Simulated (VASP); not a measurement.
Output of a VASP run:

**OSZICAR**
```
       N       E                     dE             d eps       ncg     rms          rms(c)
DAV:   1     0.244966922173E+02    0.24497E+02   -0.34670E+03   480   0.787E+02
DAV:   2    -0.425175827146E+01   -0.28748E+02   -0.27059E+02   608   0.995E+01
DAV:   3    -0.506613066948E+01   -0.81437E+00   -0.81437E+00   560   0.231E+01
DAV:   4    -0.506892427927E+01   -0.27936E-02   -0.27936E-02   704   0.156E+00
DAV:   5    -0.506892788403E+01   -0.36048E-05   -0.36048E-05   600   0.415E-02    0.296E+00
DAV:   6    -0.481635771048E+01    0.25257E+00   -0.55588E-01   496   0.352E+00    0.186E+00
DAV:   7    -0.478198317500E+01    0.34375E-01   -0.22295E-01   576   0.240E+00    0.915E-01
DAV:   8    -0.478303234932E+01   -0.10492E-02   -0.87567E-03   520   0.789E-01    0.224E-01
DAV:   9    -0.478301718496E+01    0.15164E-04   -0.94013E-05   712   0.791E-02    0.153E-01
DAV:  10    -0.478303302893E+01   -0.15844E-04   -0.22427E-04   536   0.794E-02    0.319E-02
DAV:  11    -0.478302347970E+01    0.95492E-05   -0.35328E-05   520   0.305E-02    0.130E-02
DAV:  12    -0.478302340599E+01    0.73702E-07   -0.38789E-06   504   0.115E-02
   1 F= -.47830234E+01 E0= -.47830234E+01  d E =-.478302E+01
       N       E                     dE             d eps       ncg     rms          rms(c)
DAV:   1    -0.478432299661E+01   -0.12995E-02   -0.22114E-02   528   0.896E-01    0.176E-01
DAV:   2    -0.478339469773E+01    0.92830E-03   -0.22108E-03   480   0.253E-01    0.596E-02
DAV:   3    -0.478325320040E+01    0.14150E-03   -0.74731E-04   512   0.141E-01    0.335E-02
DAV:   4    -0.478325106697E+01    0.21334E-05   -0.69534E-06   512   0.215E-02    0.198E-02
DAV:   5    -0.478325028848E+01    0.77849E-06   -0.20638E-06   496   0.115E-02
   2 F= -.47832503E+01 E0= -.47832503E+01  d E =-.226882E-03
```

File OUTCAR:
```
------------------------ aborting loop because EDIFF is reached ----------------------------------------
  FORCE on cell =-STRESS in cart. coord.  units (eV):
  Direction    XX          YY          ZZ          XY          YZ          ZX
  --------------------------------------------------------------------------------------
  Total       -0.0177072     -0.0177072     -0.0177072      0.0000000      0.0000000     -0.0000000
  in kB       -0.6927221     -0.6927221     -0.6927221      0.0000000      0.0000000     -0.0000000
  external PRESSURE =      -0.6927221 kB  Pullay stress =       0.0000000 kB
  volume of cell :       40.95
      direct lattice vectors                 reciprocal lattice vectors
     0.000000000  2.735840078  2.735840078    -0.182759220  0.182759220  0.182759220
     2.735840078  0.000000000  2.735840078     0.182759220 -0.182759220  0.182759220
     2.735840078  2.735840078  0.000000000     0.182759220  0.182759220 -0.182759220
 POSITION                                       TOTAL-FORCE (eV/Angst)
 -----------------------------------------------------------------------------------
      2.73584      5.47168      2.73584         0.000000     -0.000000     -0.000000
      2.73584      2.73584      2.73584        -0.000000      0.000000      0.000000
 -----------------------------------------------------------------------------------
    total drift:                               -0.000000     -0.000000      0.000000
  FREE ENERGIE OF THE ION-ELECTRON SYSTEM (eV)
  ---------------------------------------------------
  free  energy   TOTEN  =        -4.7832502885 eV

  energy  without entropy=       -4.7832502885  energy(sigma->0) =       -4.78325029

 reached required accuracy - stopping structural energy minimisation
```
(Selected blocks of OUTCAR.)

File POSCAR:
```
MgSe
1
    0.0000000000     2.7300000000     2.7300000000
    2.7300000000     0.0000000000     2.7300000000
    2.7300000000     2.7300000000     0.0000000000
Mg Se
1 1
Direct
  0.0000000000   0.0000000000   0.0000000000
  0.5000000000   0.5000000000   0.5000000000
```

Task: Reconstruct the remaining input files.

Result: One answer among several that fit: the input of the run itself, vdW-DF-cx, plane waves, VASP's PBE PAW potentials (set 64).

File KPOINTS:
```
Automatic mesh
0
Gamma
8 8 8
0 0 0
```

**INCAR**
```
AGGAC = 0.0
ALGO = Normal
EDIFF = 1E-6
EDIFFG = -0.01
ENCUT = 520
GGA = CX
IBRION = 2
ISIF = 3
ISMEAR = 0
LASPH = .TRUE.
LCHARG = .FALSE.
LMAXMIX = 4
LREAL = .FALSE.
LUSE_VDW = .TRUE.
LWAVE = .FALSE.
NELM = 100
NSW = 60
PREC = Accurate
SIGMA = 0.05
SYSTEM = MgSe
```

POTCAR, in this order: Mg Se (PBE.64 set). Program: vasp_std.

The compound is MgSe in the rock salt structure. This run relaxes it. Symmetry was kept, so distortions that lower it aren't found.
